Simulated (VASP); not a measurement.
Consider the following.

```
CELL_PARAMETERS angstrom
      0.00000     1.72881     1.72881
      1.72881     0.00000     1.72881
      1.72881     1.72881     0.00000
ATOMIC_POSITIONS crystal
  Ni 0.00000 0.00000 0.00000
```
Starting moments (μB, in the order of the record's atoms Ni): 0.6.

Method: PBEsol GGA, VASP's PBE PAW potentials (set 64) (plane waves; VASP). Run with 480 eV cut-off, 16×16×16 Γ-centred mesh, first-order Methfessel-Paxton smearing of 0.10 eV, potentials Ni.

Each relaxation starts from this cell, which is not at zero pressure: with these settings it is already under 0.62 GPa, so the volume changes from it are smaller than those from zero pressure. Other phases were not tried.

### Question
The cell is relaxed at 2 GPa. What happens?

### Answer
The volume per atom goes from 10.33 to 10.27 Å³ (-0.6 %), and the cell becomes a = b = c = 3.451 Å, α = β = γ = 90.00°, space group Fm-3m.

### Question
The cell is relaxed at 15 GPa. What happens?

### Answer
The volume per atom goes from 10.33 to 9.79 Å³ (-5.3 %), and the cell becomes a = 3.396 Å, b = 3.396 Å, c = 3.396 Å, α = 90.00°, β = 90.00°, γ = 90.00°, space group Fm-3m.

Failed runs are left out, and for metals the shear rows, which the mesh's noise covers.

The compound is Ni in the fcc structure. The spin order is the one that the start imposed; others were not tried in this run.
